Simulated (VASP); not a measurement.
Given:

```yaml
crystal:
  lattice:
    - [3.99359, 0.00000, 0.00000]
    - [-1.99680, 3.45855, 0.00000]
    - [0.00000, 0.00000, 6.58611]
  atoms:
    - { symbol: Ga, position: [0.33333, 0.66667, 0.99998] }
    - { symbol: Ga, position: [0.66667, 0.33333, 0.49998] }
    - { symbol: As, position: [0.33333, 0.66667, 0.37402] }
    - { symbol: As, position: [0.66667, 0.33333, 0.87402] }
```

Computed with G0W0 on PBE orbitals, VASP's PBE PAW potentials (set 64) (plane waves; VASP 6.6.1). Numerical set-up: PREC = Normal, 500 eV cut-off, 4×4×2 Γ-centred mesh, Gaussian smearing of 0.010 eV, potentials Ga_d_GW As_GW.

The mesh is coarse and the basis finite, so the quasiparticle values are not converged.

NBANDS = 176, ENCUTGW = 170 eV, NOMEGA = 64. The PBE levels (eV) that the step starts from are:

```
state                           KS energy  filling
------------------------------  ---------  -------
k1 (0.00, 0.00, 0.00), band 15       2.65        2
k1 (0.00, 0.00, 0.00), band 16       3.72        2
k1 (0.00, 0.00, 0.00), band 17       3.90        2
k1 (0.00, 0.00, 0.00), band 18       3.90        2
k1 (0.00, 0.00, 0.00), band 19       4.36        0
k1 (0.00, 0.00, 0.00), band 20       4.59        0
k1 (0.00, 0.00, 0.00), band 21       7.37        0
k1 (0.00, 0.00, 0.00), band 22       7.37        0
k3 (0.50, 0.00, 0.00), band 15      -0.22        2
k3 (0.50, 0.00, 0.00), band 16       1.18        2
k3 (0.50, 0.00, 0.00), band 17       1.48        2
k3 (0.50, 0.00, 0.00), band 18       2.68        2
k3 (0.50, 0.00, 0.00), band 19       5.21        0
k3 (0.50, 0.00, 0.00), band 20       6.18        0
k3 (0.50, 0.00, 0.00), band 21       7.68        0
k3 (0.50, 0.00, 0.00), band 22       8.44        0
k7 (0.50, 0.00, 0.50), band 15       1.69        2
k7 (0.50, 0.00, 0.50), band 16       1.69        2
k7 (0.50, 0.00, 0.50), band 17       1.80        2
k7 (0.50, 0.00, 0.50), band 18       1.80        2
k7 (0.50, 0.00, 0.50), band 19       5.18        0
k7 (0.50, 0.00, 0.50), band 20       5.18        0
k7 (0.50, 0.00, 0.50), band 21       6.80        0
k7 (0.50, 0.00, 0.50), band 22       6.80        0
```

Question: Give the quasiparticle energies and renormalisation factors Z.

Answer: 
```
state                           QP energy (eV)     Z
------------------------------  --------------  ----
k1 (0.00, 0.00, 0.00), band 15            2.25  0.74
k1 (0.00, 0.00, 0.00), band 16            3.42  0.75
k1 (0.00, 0.00, 0.00), band 17            3.59  0.75
k1 (0.00, 0.00, 0.00), band 18            3.59  0.75
k1 (0.00, 0.00, 0.00), band 19            4.85  0.76
k1 (0.00, 0.00, 0.00), band 20            4.82  0.76
k1 (0.00, 0.00, 0.00), band 21            7.42  0.75
k1 (0.00, 0.00, 0.00), band 22            7.42  0.75
k3 (0.50, 0.00, 0.00), band 15           -0.66  0.71
k3 (0.50, 0.00, 0.00), band 16            0.73  0.72
k3 (0.50, 0.00, 0.00), band 17            1.06  0.73
k3 (0.50, 0.00, 0.00), band 18            2.29  0.74
k3 (0.50, 0.00, 0.00), band 19            5.20  0.76
k3 (0.50, 0.00, 0.00), band 20            6.43  0.75
k3 (0.50, 0.00, 0.00), band 21            7.62  0.75
k3 (0.50, 0.00, 0.00), band 22            8.47  0.74
k7 (0.50, 0.00, 0.50), band 15            1.30  0.73
k7 (0.50, 0.00, 0.50), band 16            1.30  0.73
k7 (0.50, 0.00, 0.50), band 17            1.38  0.73
k7 (0.50, 0.00, 0.50), band 18            1.38  0.73
k7 (0.50, 0.00, 0.50), band 19            5.25  0.76
k7 (0.50, 0.00, 0.50), band 20            5.25  0.76
k7 (0.50, 0.00, 0.50), band 21            6.79  0.75
k7 (0.50, 0.00, 0.50), band 22            6.79  0.75
```
On the mesh the gap opens from 0.46 to 1.23 eV.

The structure comes from a computed database's GaAs entry (P6_3mc); how it stands against other phases isn't given here. The cell was not relaxed at this level. The k-mesh is coarse (spacing up to 0.48 per Å, 2π included), so the numbers may not be converged in it.
